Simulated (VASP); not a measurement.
Computed with LDA (Ceperley-Alder, Perdew-Zunger), VASP's LDA PAW potentials (set 64) (plane waves; VASP).

The input files of a VASP run:

**KPOINTS**
```
Automatic mesh
0
Gamma
11 11 11
0 0 0
```

### INCAR
```
EDIFFG=-0.02
EDIFF=1E-6
PSTRESS=450
ENCUT=620   ! plane-wave cut-off (eV)
NSW=40
LCHARG=.FALSE.
PREC=Accurate
IBRION=2   ! conjugate gradients
LREAL=.FALSE.
NELM=100   ! most electronic steps
SIGMA=0.05   ! width (eV)
LASPH=.TRUE.
SYSTEM=SiC
ISMEAR=0
ALGO=Normal   ! blocked Davidson
ISIF=3
LWAVE=.FALSE.
```

File POSCAR:
```
SiC
1
   -0.0000000000     2.0608645763     2.0608645763
    2.0608645763    -0.0000000000     2.0608645763
    2.0608645763     2.0608645763     0.0000000000
Si C
1 1
Direct
  0.0000000000   0.0000000000   0.0000000000
  0.2500000000   0.2500000000   0.2500000000
```

POTCAR, in this order: Si C (LDA.64 set). Program: vasp_std.

What VASP printed:

OSZICAR:
```
       N       E                     dE             d eps       ncg     rms          rms(c)
DAV:   1     0.516658758593E+01    0.51666E+01   -0.48677E+03   928   0.101E+03
DAV:   2    -0.185411351466E+02   -0.23708E+02   -0.22777E+02  1288   0.122E+02
DAV:   3    -0.188935994106E+02   -0.35246E+00   -0.35246E+00  1080   0.180E+01
DAV:   4    -0.188945010786E+02   -0.90167E-03   -0.90167E-03  1432   0.982E-01
DAV:   5    -0.188945016766E+02   -0.59798E-06   -0.59798E-06  1056   0.161E-02    0.111E+01
DAV:   6    -0.164522848736E+02    0.24422E+01   -0.89935E+00   984   0.181E+01    0.501E+00
DAV:   7    -0.163133198172E+02    0.13897E+00   -0.61321E-01  1336   0.543E+00    0.214E+00
DAV:   8    -0.162927512710E+02    0.20569E-01   -0.27575E-02   960   0.139E+00    0.173E-01
DAV:   9    -0.162926154077E+02    0.13586E-03   -0.73717E-04  1440   0.243E-01    0.857E-02
DAV:  10    -0.162926154403E+02   -0.32642E-07   -0.57089E-05  1024   0.586E-02    0.273E-02
DAV:  11    -0.162926157100E+02   -0.26969E-06   -0.10515E-06  1200   0.877E-03
   1 F= -.11375841E+02 E0= -.11375841E+02  d E =-.113758E+02
```

File OUTCAR:
```
------------------------ aborting loop because EDIFF is reached ----------------------------------------
  FORCE on cell =-STRESS in cart. coord.  units (eV):
  Direction    XX          YY          ZZ          XY          YZ          ZX
  --------------------------------------------------------------------------------------
  Total        4.9154062      4.9154062      4.9154062     -0.0000000      0.0000000      0.0000000
  in kB      449.8747667    449.8747667    449.8747667     -0.0000000      0.0000000      0.0000000
  external PRESSURE =      -0.1252333 kB  Pullay stress =     450.0000000 kB
  volume of cell :       17.51
      direct lattice vectors                 reciprocal lattice vectors
     0.000000000  2.060864576  2.060864576    -0.242616621  0.242616621  0.242616621
     2.060864576  0.000000000  2.060864576     0.242616621 -0.242616621  0.242616621
     2.060864576  2.060864576  0.000000000     0.242616621  0.242616621 -0.242616621
  FREE ENERGIE OF THE ION-ELECTRON SYSTEM (eV)
  ---------------------------------------------------
  free  energy   TOTEN  =       -16.2926157100 eV

  energy  without entropy=      -16.2926157100  energy(sigma->0) =      -16.29261571
  enthalpy is  TOTEN    =       -11.3758412158 eV   P V=        4.9167744942

 reached required accuracy - stopping structural energy minimisation
```
(Selected blocks of OUTCAR.)

OUTCAR:
```
 val. band max:       10.0748254191   @ k =   0.0000   0.0000   0.0000

 cond. band min:      11.3346866343   @ k =   0.4545   0.4545   0.0000


 Fermi energy:        10.2931545172

 k-point     1 :       0.0000    0.0000    0.0000
  band No.  band energies     occupation
      1      -6.6040      2.00000
      2      10.0748      2.00000
      3      10.0748      2.00000
      4      10.0748      2.00000
      5      18.3764      0.00000
      6      18.5209      0.00000
      7      18.5209      0.00000
      8      18.5209      0.00000

 k-point     2 :       0.0909    0.0000    0.0000
  band No.  band energies     occupation
      1      -6.4197      2.00000
      2       9.2099      2.00000
      3       9.9604      2.00000
      4       9.9604      2.00000
      5      18.1945      0.00000
      6      18.7469      0.00000
      7      18.7469      0.00000
      8      19.1247      0.00000

 k-point     3 :       0.1818    0.0000    0.0000
  band No.  band energies     occupation
      1      -5.8720      2.00000
      2       7.2302      2.00000
      3       9.6858      2.00000
      4       9.6858      2.00000
      5      17.8203      0.00000
      6      19.0808      0.00000
      7      19.0808      0.00000
      8      20.2465      0.00000

 k-point     4 :       0.2727    0.0000    0.0000
  band No.  band energies     occupation
      1      -4.9799      2.00000
      2       4.9113      2.00000
      3       9.3805      2.00000
      4       9.3805      2.00000
      5      17.4491      0.00000
      6      18.8601      0.00000
      7      18.8601      0.00000
      8      20.9952      0.00000

 k-point     5 :       0.3636    0.0000    0.0000
  band No.  band energies     occupation
      1      -3.7991      2.00000
      2       2.6626      2.00000
      3       9.1404      2.00000
      4       9.1404      2.00000
      5      17.1903      0.00000
      6      18.3186      0.00000
      7      18.3186      0.00000
...
```

The compound is SiC in the zinc blende structure. It was relaxed first under an external pressure of 45 GPa.
